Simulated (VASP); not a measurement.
Level of theory: optB86b-vdW, VASP's PBE PAW potentials (set 64) (plane waves; VASP).

The input files of a VASP run:

### POSCAR
```
Cr
1
    2.8246874934    -0.0000000000    -0.0000000000
    0.0000000000     2.8246874934    -0.0000000000
    0.0000000000     0.0000000000     2.8246874934
Cr
2
Direct
  0.0000000000   0.0000000000   0.0000000000
  0.5000000000   0.5000000000   0.5000000000
```

### INCAR
```
# general
SYSTEM    =  Cr
PREC      =  Accurate
ENCUT     =  520
LREAL     =  .FALSE.
LASPH     =  .TRUE.

# electronic loop
EDIFF     =  1E-7   # SCF stop (eV)
NELM      =  100
ALGO      =  Normal   # blocked Davidson
LMAXMIX   =  4   # l cut-off of mixed one-centre charges

# smearing
ISMEAR    =  -5   # tetrahedra, Bloechl

# functional
GGA       =  MK
LUSE_VDW  =  .TRUE.
AGGAC     =  0.0
PARAM1    =  0.1234
PARAM2    =  1.0

# ions
ISIF      =  2

# output
LWAVE     =  .FALSE.
LCHARG    =  .TRUE.
LORBIT    =  11
NEDOS     =  601   # DOS grid
```

### KPOINTS
```
Automatic mesh
0
Gamma
14 14 14
0 0 0
```

POTCAR, in this order: Cr_pv (PBE.64 set). Program: vasp_std.

### Question
Predict the energy per atom (σ→0), band gap (on the k-mesh).

### Answer

- energy per atom (σ→0) = -6.724 eV/atom
- band gap (on the k-mesh) = none (metal, semimetal or under 0.01 eV)

OSZICAR:
```
...
DAV:  10    -0.134487592576E+02   -0.77474E-04   -0.38388E-04  4464   0.252E-01    0.830E-02
DAV:  11    -0.134486541195E+02    0.10514E-03   -0.54815E-04  4096   0.289E-01    0.144E-02
DAV:  12    -0.134486538939E+02    0.22560E-06   -0.47564E-06  4904   0.231E-02    0.107E-02
DAV:  13    -0.134486547276E+02   -0.83377E-06   -0.47449E-07  4416   0.903E-03    0.865E-04
DAV:  14    -0.134486552068E+02   -0.47918E-06   -0.10957E-08  1984   0.108E-03    0.610E-04
DAV:  15    -0.134486550405E+02    0.16629E-06   -0.86599E-09  1936   0.109E-03    0.301E-04
DAV:  16    -0.134486549949E+02    0.45599E-07   -0.22926E-09  1944   0.385E-04
   1 F= -.13448655E+02 E0= -.13448655E+02  d E =0.000000E+00
```

The crystal is non-magnetic bcc Cr, in the two-atom cubic cell that could also hold antiferromagnetic order. It was relaxed first, which changed the volume by -6 %. The run is not spin-polarised, so no magnetic state was tried.
